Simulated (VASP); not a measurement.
Method: PBE GGA, VASP's PBE PAW potentials (set 64) (plane waves; VASP).

VASP input:

### INCAR
```
SYSTEM = BPO4
PREC = Accurate
ENCUT = 520
EDIFF = 1E-7
NELM = 100
ALGO = Normal
LREAL = .FALSE.
LASPH = .TRUE.
ISMEAR = 0
SIGMA = 0.05
GGA = PE
LWAVE = .FALSE.
LCHARG = .FALSE.
LORBIT = 11
ICHARG = 11
```

File POSCAR:
```
BPO4
1
   -2.2144391880     2.2144390871     3.3615657077
    2.2144391880    -2.2144390871     3.3615657077
    2.2144390871     2.2144391880    -3.3615657077
B P O
1 1 4
Direct
  0.7500000000   0.2500000000   0.5000000000
  0.0000000000   0.0000000000   0.0000000000
  0.3854132207   0.2590106257   0.3904622629
  0.8685483629   0.9949509579   0.6095377371
  0.0050490421   0.6145867793   0.8735974050
  0.7409893743   0.1314516371   0.1264025950
```

File KPOINTS:
```
k-points along high-symmetry lines
10
Line-mode
Reciprocal
  0.000000   0.000000   0.000000 ! GAMMA
  0.000000   0.000000   0.500000 ! X

  0.000000   0.000000   0.500000 ! X
  0.250000   0.250000   0.250000 ! P

  0.250000   0.250000   0.250000 ! P
  0.000000   0.500000   0.000000 ! N

  0.000000   0.500000   0.000000 ! N
  0.000000   0.000000   0.000000 ! GAMMA

  0.000000   0.000000   0.000000 ! GAMMA
  0.500000   0.500000  -0.500000 ! M

  0.500000   0.500000  -0.500000 ! M
  0.356495   0.643505  -0.356495 ! S

 -0.356495   0.356495   0.356495 ! S_0
  0.000000   0.000000   0.000000 ! GAMMA

  0.000000   0.000000   0.500000 ! X
 -0.212990   0.212990   0.500000 ! R

  0.500000   0.500000  -0.212990 ! G
  0.500000   0.500000  -0.500000 ! M
```

POTCAR, in this order: B P O (PBE.64 set). Program: vasp_std. Read from the step before: CHGCAR.

The run wrote:

**OUTCAR**
```
 ion  position               nearest neighbor table
   1  0.750  0.250  0.500-   4 1.47   5 1.47   6 1.47   3 1.47
   2  0.000  0.000  0.000-   5 1.54   6 1.54   3 1.54   4 1.54
   3  0.385  0.259  0.390-   1 1.47   2 1.54
   4  0.869  0.995  0.610-   1 1.47   2 1.54
   5  0.005  0.615  0.874-   1 1.47   2 1.54
   6  0.741  0.131  0.126-   1 1.47   2 1.54
  LATTYP: Found a body centered tetragonal cell.
 ALAT       =     4.4288782751
 C/A-ratio  =     1.5180212681
 Subroutine PRICEL returns:
 Original cell was already a primitive cell.
 Subroutine GETGRP returns: Found  4 space group operations
The static configuration has the point symmetry S_4 .
The dynamic configuration has the point symmetry S_4 .
 Subroutine INISYM returns: Found  4 space group operations
   k-points           NKPTS =     90   k-points in BZ     NKDIM =     90   number of bands    NBANDS=     20
   number of dos      NEDOS =    301   number of ions     NIONS =      6
   total plane-waves  NPLWV =  46656
   dimension x,y,z NGX =    36 NGY =   36 NGZ =   36
   dimension x,y,z NGXF=    72 NGYF=   72 NGZF=   72
   ions per type =               1   1   4
   PREC   = accura    normal or accurate (medium, high low for compatibility)
   ISTART =      0    job   : 0-new  1-cont  2-samecut
   ICHARG =     11    charge: 1-file 2-atom 10-const
   ISPIN  =      1    spin polarized calculation?
   LNONCOLLINEAR =      F non collinear calculations
   LSORBIT =      F    spin-orbit coupling
   INIWAV =      1    electr: 0-lowe 1-rand  2-diag
   ENCUT  =  520.0 eV  38.22 Ry    6.18 a.u.   8.54  8.54  8.54*2*pi/ulx,y,z
   NELM   =    100;   NELMIN=  2; NELMDL= -5     # of ELM steps
   EDIFF  = 0.1E-06   stopping-criterion for ELM
   LREAL  =      F    real-space projection
   NLSPLINE    = F    spline interpolate recip. space projectors
   LMAXMIX     =    2 max onsite mixed and CHGCAR
   VOSKOWN=      0    Vosko Wilk Nusair interpolation
   EDIFFG = 0.1E-05   stopping-criterion for IOM
   NSW    =      0    number of steps for IOM
   NBLOCK =      1;   KBLOCK =      1    inner block; outer block
   IBRION =     -1    ionic relax: 0-MD 1-quasi-New 2-CG
...
```

**OSZICAR**
```
       N       E                     dE             d eps       ncg     rms          rms(c)
DAV:   1     0.195896563794E+03    0.19590E+03   -0.17318E+04  3600   0.148E+03
DAV:   2    -0.356423720013E+02   -0.23154E+03   -0.22379E+03  5036   0.326E+02
DAV:   3    -0.456730236554E+02   -0.10031E+02   -0.99892E+01  4320   0.755E+01
DAV:   4    -0.457916512082E+02   -0.11863E+00   -0.11837E+00  4380   0.886E+00
DAV:   5    -0.457937279439E+02   -0.20767E-02   -0.20763E-02  4132   0.116E+00
DAV:   6    -0.457937866026E+02   -0.58659E-04   -0.58655E-04  4464   0.174E-01
DAV:   7    -0.457937882472E+02   -0.16446E-05   -0.16446E-05  4164   0.277E-02
DAV:   8    -0.457937883189E+02   -0.71712E-07   -0.71683E-07  3824   0.484E-03
   1 F= -.45793788E+02 E0= -.45793788E+02  d E =-.262183E-17
```

OUTCAR:
```
 val. band max:        0.3614462842   @ k =   0.5000   0.5000  -0.5000

 cond. band min:       7.6234202450   @ k =   0.0000   0.0000   0.0000



 k-point     1 :       0.0000    0.0000    0.0000
  band No.  band energies     occupation
      1     -20.6408      2.00000
      2     -17.4053      2.00000
      3     -17.4053      2.00000
      4     -17.2202      2.00000
      5     -10.4865      2.00000
      6      -6.5876      2.00000
      7      -6.5875      2.00000
      8      -5.9835      2.00000
      9      -2.7812      2.00000
     10      -1.8303      2.00000
     11      -1.0820      2.00000
     12      -0.8655      2.00000
     13      -0.8655      2.00000
     14      -0.7483      2.00000
     15       0.2267      2.00000
     16       0.2267      2.00000
     17       7.6234      0.00000
     18       8.8676      0.00000
     19      10.7842      0.00000
     20      10.7842      0.00000

 k-point     2 :       0.0000    0.0000    0.0556
  band No.  band energies     occupation
      1     -20.6236      2.00000
      2     -17.4389      2.00000
      3     -17.4081      2.00000
      4     -17.2244      2.00000
      5     -10.4457      2.00000
      6      -6.6229      2.00000
      7      -6.5623      2.00000
      8      -5.9518      2.00000
      9      -2.7992      2.00000
     10      -1.8146      2.00000
     11      -1.1122      2.00000
     12      -0.8865      2.00000
     13      -0.8579      2.00000
     14      -0.7741      2.00000
     15       0.2242      2.00000
     16       0.2320      2.00000
     17       7.7040      0.00000
     18       8.9058      0.00000
     19      10.7268      0.00000
     20      10.7843      0.00000

 k-point     3 :       0.0000    0.0000    0.1111
  band No.  band energies     occupation
      1     -20.5723      2.00000
      2     -17.5354      2.00000
      3     -17.4162      2.00000
      4     -17.2380      2.00000
      5     -10.3267      2.00000
      6      -6.7164      2.00000
...
```

The density is held fixed in this step, so its total energy and stress have no physical meaning.

The compound is BPO4 in the sg82 structure. It was relaxed first, which changed the volume by +5 %.
